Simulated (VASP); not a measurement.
# LaN in VASP: a series of runs

The runs below take LaN through single point, with PBEsol.

All numbers are computed with VASP 6.6.1; they aren't measurements. Logs are shortened: lines on timing, memory, paths and dates and some standing lists are left out, and cuts for length are marked.

## (1) The cell of the first run

The structure is cubic, space group Pm-3m (No. 221). Conventional cell: a = 3.086 Å, b = 3.086 Å, c = 3.086 Å, α = 90.00°, β = 90.00°, γ = 90.00°. Within 3.5 Å of La (site symmetry m-3m) lie 8 N at 2.67 Å and 6 La at 3.09 Å. Within 3.5 Å of N (site symmetry m-3m) lie 8 La at 2.67 Å and 6 N at 3.09 Å.

## (2) Single point, PBEsol

INCAR reads:

```
SYSTEM = LaN
ALGO = Normal ; EDIFF = 1E-6
ENCUT = 600 ; GGA = PS
GGA_COMPAT = .False. ; ISIF = 2
ISMEAR = 0 ; LASPH = .True.
LCHARG = .False. ; LMAXMIX = 6
LREAL = .False. ; LWAVE = .False.
NBANDS = 15 ; NELM = 200
PREC = Accurate ; SIGMA = 0.05
```

KPOINTS reads:

```
k-points
0
Gamma
  10 10 10
  0 0 0
```

POSCAR reads:

```
LaN
1.0
    3.0857662931      0.0000000000      0.0000000000
    0.0000000000      3.0857662931      0.0000000000
    0.0000000000      0.0000000000      3.0857662931
La N
1 1
Direct
    0.0000000000      0.0000000000      0.0000000000
    0.5000000000      0.5000000000      0.5000000000
```

Potentials or basis: VASP PAW PBE potentials, release 64 (La, N).

Launch:

```
cat potpaw_PBE.64/La/POTCAR potpaw_PBE.64/N/POTCAR > POTCAR
mpirun -np 1 vasp_std > vasp.out
```

OUTCAR:

```text
SYSTEM = LaN
   EDIFF = 1E-6
   ENCUT = 600
   GGA = PS
   ISIF = 2
   ISMEAR = 0
   LASPH = .True.
   LREAL = .False.
   NELM = 200
   PREC = Accurate

 ion  position               nearest neighbor table
   1  0.000  0.000  0.000-   2 2.67   2 2.67   2 2.67   2 2.67   2 2.67   2 2.67   2 2.67   2 2.67

   2  0.500  0.500  0.500-   1 2.67   1 2.67   1 2.67   1 2.67   1 2.67   1 2.67   1 2.67   1 2.67

  LATTYP: Found a simple cubic cell.
 ALAT       =     3.0857662931

  Lattice vectors:

 A1 = (   3.0857662931,   0.0000000000,   0.0000000000)
 A2 = (   0.0000000000,   3.0857662931,   0.0000000000)
 A3 = (   0.0000000000,   0.0000000000,   3.0857662931)

Analysis of symmetry for initial positions (statically):
=====================================================================
 Subroutine PRICEL returns:
 Original cell was already a primitive cell.

 Routine SETGRP: Setting up the symmetry group for a
 simple cubic supercell.

 Subroutine GETGRP returns: Found 48 space group operations
 (whereof 48 operations were pure point group operations)
 out of a pool of 48 trial point group operations.

The static configuration has the point symmetry O_h .

Analysis of symmetry for dynamics (positions and initial velocities):
=====================================================================
 Subroutine PRICEL returns:
 Original cell was already a primitive cell.

 Routine SETGRP: Setting up the symmetry group for a
 simple cubic supercell.

 Subroutine GETGRP returns: Found 48 space group operations
 (whereof 48 operations were pure point group operations)
 out of a pool of 48 trial point group operations.

The dynamic configuration has the point symmetry O_h .

 Subroutine INISYM returns: Found 48 space group operations
 (whereof 48 operations are pure point group operations),
 and found     1 'primitive' translations

----------------------------------------------------------------------------------------

                                     Primitive cell

  volume of cell :      29.3825

  direct lattice vectors                    reciprocal lattice vectors
     3.085766293  0.000000000  0.000000000     0.324068612  0.000000000  0.000000000
     0.000000000  3.085766293  0.000000000     0.000000000  0.324068612  0.000000000
     0.000000000  0.000000000  3.085766293     0.000000000  0.000000000  0.324068612

  length of vectors
     3.085766293  3.085766293  3.085766293     0.324068612  0.324068612  0.324068612

  position of ions in fractional coordinates (direct lattice)
     0.000000000  0.000000000  0.000000000
     0.500000000  0.500000000  0.500000000

  ion indices of the primitive-cell ions
   primitive index   ion index
                 1           1
                 2           2

----------------------------------------------------------------------------------------

 KPOINTS: k-points

Automatic generation of k-mesh.
 Grid dimensions read from file:
 generate k-points for:   10   10   10

 Generating k-lattice:

  Cartesian coordinates                     Fractional coordinates (reciprocal lattice)
     0.032406861  0.000000000  0.000000000     0.100000000  0.000000000  0.000000000
     0.000000000  0.032406861  0.000000000     0.000000000  0.100000000  0.000000000
     0.000000000  0.000000000  0.032406861     0.000000000  0.000000000  0.100000000

  Length of vectors
     0.032406861  0.032406861  0.032406861

  Shift w.r.t. Gamma in fractional coordinates (k-lattice)
     0.000000000  0.000000000  0.000000000

 Subroutine IBZKPT returns following result:
 ===========================================

 Found     56 irreducible k-points:

 Following reciprocal coordinates:
            Coordinates               Weight
  0.000000  0.000000  0.000000      1.000000
  0.100000  0.000000  0.000000      6.000000
  0.200000  0.000000  0.000000      6.000000
  0.300000  0.000000  0.000000      6.000000
  0.400000  0.000000  0.000000      6.000000
  0.500000  0.000000  0.000000      3.000000
[... 16 lines left out ...]
  0.200000  0.100000  0.100000     24.000000
  0.300000  0.100000  0.100000     24.000000
 [... further k-points ...]
   k-points           NKPTS =     56   k-points in BZ     NKDIM =     56   number of bands    NBANDS=     15
   number of dos      NEDOS =    301   number of ions     NIONS =      2
   total plane-waves  NPLWV =  21952
   dimension x,y,z NGX =    28 NGY =   28 NGZ =   28
   dimension x,y,z NGXF=    56 NGYF=   56 NGZF=   56
   ions per type =               1   1
   NGX,Y,Z   is equivalent  to a cutoff of  15.09, 15.09, 15.09 a.u.
   NGXF,Y,Z  is equivalent  to a cutoff of  30.17, 30.17, 30.17 a.u.
 SYSTEM =  LaN
   PREC   = accura    normal or accurate (medium, high low for compatibility)
   ISTART =      0    job   : 0-new  1-cont  2-samecut
   ICHARG =      2    charge: 1-file 2-atom 10-const
   ISPIN  =      1    spin polarized calculation?
   LNONCOLLINEAR =      F non collinear calculations
   LSORBIT =      F    spin-orbit coupling
   LASPH  =      T    aspherical Exc in radial PAW
   ENCUT  =  600.0 eV  44.10 Ry    6.64 a.u.   6.16  6.16  6.16*2*pi/ulx,y,z
   NELM   =    200;   NELMIN=  2; NELMDL= -5     # of ELM steps
   EDIFF  = 0.1E-05   stopping-criterion for ELM
   LREAL  =      F    real-space projection
   EDIFFG = 0.1E-04   stopping-criterion for IOM
   NSW    =      0    number of steps for IOM
   IBRION =     -1    ionic relax: 0-MD 1-quasi-New 2-CG
   NFREE  =      0    steps in history (QN), initial steepest desc. (CG)
   ISIF   =      2    stress and relaxation
   ISYM   =      2    0-nonsym 1-usesym 2-fastsym
   POTIM  = 0.5000    time-step for ionic-motion
   TEBEG  =    0.0;   TEEND  =   0.0 temperature during run
   PSTRESS=    0.0 pullay stress
   NELECT =      16.0000    total number of electrons
   NUPDOWN=      -1.0000    fix difference up-down
   EMIN   =  10.00;   EMAX   =-10.00  energy-range for DOS
   EFERMI =   0.00;   METHOD = LEGACY
   ISMEAR =     0;   SIGMA  =   0.05  broadening in eV -4-tet -1-fermi 0-gaus
   EFERMI_NEDOS =   21; number of points for ismear=-14 and -15
   IALGO  =     38    algorithm
   IMIX   =      4    mixing-type and parameters
     AMIX     =   0.40;   BMIX     =  1.00
     AMIX_MAG =   1.60;   BMIX_MAG =  1.00
  volume/ion in A,a.u.               =      14.69        99.14
  Fermi-wavevector in a.u.,A,eV,Ry     =   1.336858  2.526294 24.316170  1.787188
  Thomas-Fermi vector in A             =   2.465451
   LORBIT       =      0    0 simple, 1 ext, 2 COOP (PROOUT), +10 PAW based schemes
   GGA     = PS    functional components
   LHFCALC =     F    Hartree Fock is set to
   AEXX    =    0.0000 exact exchange contribution
   IVDW    =     0    specifies the selected vdW correction
   LEPSILON=     F    determine dielectric tensor
   LRPA    =     F    only Hartree local field effects (RPA)
 non-spin polarized calculation
 Gauss-broadening in eV      SIGMA  =   0.05
  energy-cutoff  :      600.00
  volume of cell :       29.38
 maximum number of plane-waves:       996
 NGX is ok and might be reduce to    28
   NGX = 13   NGY = 13   NGZ = 13

 number of electron      16.0000000 magnetization

 Free energy of the ion-electron system (eV)
  ---------------------------------------------------
  ext. energy  EPLUGINS =         0.00000000
  ---------------------------------------------------
  free energy    TOTEN  =       -15.67038958 eV

  energy without entropy =      -15.66995267  energy(sigma->0) =      -15.67017113

 E-fermi :  10.8062     XC(G=0): -12.1371

 val. band max:       10.7924433710   @ k =   0.3000   0.0000   0.0000
 cond. band min:      10.8976388425   @ k =   0.1000   0.1000   0.0000
 fundamental gap:      0.1051954715
 Fermi energy:        10.8061877612

 k-point     1 :       0.0000    0.0000    0.0000
  band No.  band energies     occupation
      1     -21.2535      2.00000
      2      -3.2502      2.00000
      3      -3.2502      2.00000
      4      -3.2502      2.00000
      5      -1.6141      2.00000
      6      10.0989      2.00000
      7      10.0989      2.00000
      8      11.1250      0.00000
      9      11.1250      0.00000
     10      11.1250      0.00000
     11      14.4143      0.00000
     12      14.4143      0.00000
     13      14.4143      0.00000
     14      15.1693      0.00000
     15      15.5848      0.00000

 k-point     2 :       0.1000    0.0000    0.0000
  band No.  band energies     occupation
      1     -21.2055      2.00000
      2      -3.9584      2.00000
      3      -3.2064      2.00000
      4      -3.2064      2.00000
      5      -1.1290      2.00000
      6      10.1851      2.00000
      7      10.1986      2.00000
      8      10.9999      0.00000
      9      10.9999      0.00000
     10      11.1364      0.00000
     11      14.3550      0.00000
     12      14.4268      0.00000
     13      14.4268      0.00000
     14      15.1434      0.00000
     15      15.5317      0.00000

 k-point     3 :       0.2000    0.0000    0.0000
  band No.  band energies     occupation
      1     -21.0761      2.00000
      2      -5.1663      2.00000
      3      -3.0888      2.00000
      4      -3.0888      2.00000
      5      -0.4419      2.00000
      6       9.4503      2.00000
      7      10.4310      2.00000
      8      10.6549      1.99998
      9      10.6549      1.99998
     10      12.2277      0.00000
     11      14.1781      0.00000
     12      14.4679      0.00000
     13      14.4679      0.00000
     14      15.0781      0.00000
     15      15.4324      0.00000
[... 343 lines left out ...]
 k-point    23 :       0.2000    0.1000    0.1000
  band No.  band energies     occupation
      1     -20.9823      2.00000
      2      -5.0788      2.00000
      3      -3.6531      2.00000
      4      -3.4345      2.00000
      5      -0.0513      2.00000
      6       9.3616      2.00000
      7      10.1509      2.00000
      8      10.5668      2.00000
      9      11.3868      0.00000
     10      12.4106      0.00000
     11      14.2844      0.00000
     12      14.4196      0.00000
     13      14.5417      0.00000
     14      14.9629      0.00000
     15      15.2940      0.00000

 k-point    24 :       0.3000    0.1000    0.1000
  band No.  band energies     occupation
      1     -20.8159      2.00000
      2      -6.1223      2.00000
      3      -3.4529      2.00000
      4      -3.2731      2.00000
      5       0.2234      2.00000
      6       8.6227      2.00000
      7       9.6847      2.00000
      8      10.4731      2.00000
      9      11.6004      0.00000
     10      13.5427      0.00000
     11      14.1381      0.00000
     12      14.4322      0.00000
     13      14.6146      0.00000
     14      14.9240      0.00000
     15      15.2556      0.00000

 [... further k-points ...]

------------------------ aborting loop because EDIFF is reached ----------------------------------------

  FORCE on cell =-STRESS in cart. coord.  units (eV):
  Direction    XX          YY          ZZ          XY          YZ          ZX
  --------------------------------------------------------------------------------------
  -------------------------------------------------------------------------------------
  Total        0.9626436      0.9626436      0.9626436      0.0000000      0.0000000     -0.0000000
  in kB       52.4912643     52.4912643     52.4912643      0.0000000      0.0000000     -0.0000000
  external PRESSURE =      52.4912643 kB  Pullay stress =       0.0000000 kB

 VOLUME and BASIS-vectors are now :
 -----------------------------------------------------------------------------
  energy-cutoff  :      600.00
  volume of cell :       29.38
      direct lattice vectors                 reciprocal lattice vectors
     3.085766293  0.000000000  0.000000000     0.324068612  0.000000000  0.000000000
     0.000000000  3.085766293  0.000000000     0.000000000  0.324068612  0.000000000
     0.000000000  0.000000000  3.085766293     0.000000000  0.000000000  0.324068612

 POSITION                                       TOTAL-FORCE (eV/Angst)
 -----------------------------------------------------------------------------------
      0.00000      0.00000      0.00000         0.000000      0.000000      0.000000
      1.54288      1.54288      1.54288         0.000000      0.000000      0.000000
 -----------------------------------------------------------------------------------
    total drift:                                0.000000      0.000000      0.000000

  FREE ENERGIE OF THE ION-ELECTRON SYSTEM (eV)
  ---------------------------------------------------
  free  energy   TOTEN  =       -15.6703895778 eV

  energy  without entropy=      -15.6699526732  energy(sigma->0) =      -15.67017113
```

It took 36 s on 1 thread of Intel Xeon (Emerald Rapids), shared host; peak memory 0.19 GiB.

What came out:

| Quantity | Value |
| --- | --- |
| Free energy | -15.6704 eV |
| Pressure | 5.2 GPa |
| Band gap on the k mesh | zero (bands 8 and 9 overlap by 0.47 eV) |

Caveat: the cell stands under pressure; semilocal functionals underestimate gaps, and a narrow one can read as zero; the PAW data sets were made with another functional, which shifts forces and pressure a little; spin-orbit coupling is left out, which moves the levels of the heavy elements.

## (3) Single point, PBEsol (15.83 Å³/atom)

This run uses another cell than the first one, of 15.83 Å³/atom.

INCAR reads:

```
PREC     = Accurate       # precision mode
ENCUT    = 600            # plane-wave cutoff, eV
EDIFF    = 1E-6           # SCF threshold, eV
ISMEAR   = 0              # smearing method
SIGMA    = 0.05           # smearing width, eV
LREAL    = F              # projectors in reciprocal space
LASPH    = T              # aspherical terms in the spheres
NELM     = 200            # most SCF steps
ALGO     = Normal         # electronic algorithm
ISIF     = 2              # what is computed and relaxed
LWAVE    = F              # write WAVECAR
LCHARG   = T              # write CHGCAR
GGA      = PS             # functional
LELF     = T              # ELF
LVHAR    = T            
NBANDS   = 15             # bands
GGA_COMPAT= F            
LMAXMIX  = 6              # l up to which the mixer works
```

KPOINTS reads:

```
regular mesh
0
Gamma
  10 10 10
```

POSCAR reads:

```
LaN
1.0
    3.1636818654      0.0000000000      0.0000000000
    0.0000000000      3.1636818654      0.0000000000
    0.0000000000      0.0000000000      3.1636818654
La N
1 1
Direct
    0.0000000000      0.0000000000      0.0000000000
    0.5000000000      0.5000000000      0.5000000000
```

Potentials or basis: VASP PAW PBE potentials, release 64 (La, N).

Launch:

```
cat potpaw_PBE.64/La/POTCAR potpaw_PBE.64/N/POTCAR > POTCAR
mpirun -np 1 vasp_std > vasp.out
```

It used 38 s of CPU time on 1 thread of Intel Xeon 8481C, with other jobs on the host.

The run converged. Its results:

- Free energy: -15.6695 eV
- Pressure: -5.0 GPa
- Band gap on the k mesh: zero (bands 8 and 9 overlap by 0.40 eV)

Levels at points of the mesh, in eV from the Fermi level:
```
           k point  band 6  band 7  band 8  band 9  band 10  band 11
(0.00, 0.00, 0.00)   -0.62   -0.62    0.22    0.22     0.22     3.30
(0.50, 0.00, 0.00)   -3.38   -1.02   -1.02    0.50     2.48     3.05
(0.50, 0.50, 0.00)   -0.99   -0.99   -0.18    1.60     2.90     3.34
(0.50, 0.50, 0.50)   -4.30   -4.30   -4.30    3.45     3.45     3.45
```

Caveat: the cell stands under tension; semilocal functionals underestimate gaps, and a narrow one can read as zero; the PAW data sets were made with another functional, which shifts forces and pressure a little; spin-orbit coupling is left out, which moves the levels of the heavy elements.

## (4) Single point, PBEsol

This run uses another cell than the first one, of 15.07 Å³/atom.

INCAR reads:

```
PREC = Accurate
ENCUT = 600
EDIFF = 1E-6
ISMEAR = 0
SIGMA = 0.05
LREAL = F
LASPH = T
NELM = 200
ALGO = Normal
ISIF = 2
LWAVE = F
LCHARG = F
GGA = PS
NBANDS = 15
GGA_COMPAT = F
LMAXMIX = 6
```

KPOINTS reads:

```
Automatic mesh
0
Gamma
  10 10 10
```

POSCAR reads:

```
LaN
1.0
    3.1225904369      0.0000000000      0.0000000000
    0.0000000000      3.0913645325      0.0000000000
    0.0000000000      0.0000000000      3.1225904369
La N
1 1
Direct
    0.0000000000      0.0000000000      0.0000000000
    0.5000000000      0.5000000000      0.5000000000
```

Launch:

```
cat potpaw_PBE.64/La/POTCAR potpaw_PBE.64/N/POTCAR > POTCAR
mpirun -np 1 vasp_std > vasp.out
```

It took 71 s on 1 thread of Intel Xeon 8481C, shared host; peak memory 0.24 GiB.

The run converged. Its results:

```
Free energy            : -15.6844 eV
Pressure               : 1.4 GPa
Band gap on the k mesh : zero (bands 8 and 9 overlap by 0.45 eV)
```

Stress tensor (GPa, compression positive):
```
0.19 0.00 0.00
0.00 3.79 0.00
0.00 0.00 0.19
```

Levels at points of the mesh, in eV from the Fermi level:
| k point | band 5 | band 6 | band 7 | band 8 | band 9 | band 10 | band 11 | band 12 |
| --- | --- | --- | --- | --- | --- | --- | --- | --- |
| (0.00, 0.00, 0.00) | -12.39 | -0.68 | -0.68 | 0.25 | 0.25 | 0.33 | 3.49 | 3.49 |
| (0.50, 0.00, 0.00) | -10.17 | -3.42 | -1.15 | -0.99 | 0.49 | 2.58 | 3.24 | 3.65 |
| (0.00, 0.50, 0.00) | -10.21 | -3.42 | -1.13 | -1.13 | 0.58 | 2.57 | 3.24 | 3.68 |
| (0.50, 0.50, 0.00) | -12.27 | -0.97 | -0.97 | -0.25 | 1.79 | 3.07 | 3.58 | 3.59 |
| (0.50, 0.00, 0.50) | -12.31 | -0.92 | -0.92 | -0.15 | 1.71 | 3.29 | 3.56 | 3.56 |
| (0.50, 0.50, 0.50) | -11.35 | -4.55 | -4.55 | -4.51 | 3.67 | 3.70 | 3.70 | 4.16 |

Caveat: semilocal functionals underestimate gaps, and a narrow one can read as zero; the PAW data sets were made with another functional, which shifts forces and pressure a little; spin-orbit coupling is left out, which moves the levels of the heavy elements.

## (5) The runs side by side

```tsv
cell	gap on the mesh (eV)	pressure (GPa)
a = 3.086 Å, 2 atoms	none	5.2
a = 3.164 Å, 2 atoms	none	-5.0
a = 3.123, b = 3.091 Å, 2 atoms	none	1.4
```

Alike in all rows: task single point; level PBEsol; potentials or basis VASP PAW PBE potentials, release 64 (La, N); no spin polarisation; k mesh 10 × 10 × 10; cutoff (eV) 600; smearing gaussian 0.05 eV.

Caveats: semilocal functionals underestimate gaps, and a narrow one can read as zero; the PAW data sets were made with another functional, which shifts forces and pressure a little; spin-orbit coupling is left out, which moves the levels of the heavy elements; the cell stands under pressure (at least some runs); the cell stands under tension (at least some runs).

Total energies depend on the potentials used, so only differences within one code and one set of settings carry meaning.

The gap in the log of VASP goes by the Fermi energy; the results here count the filled bands.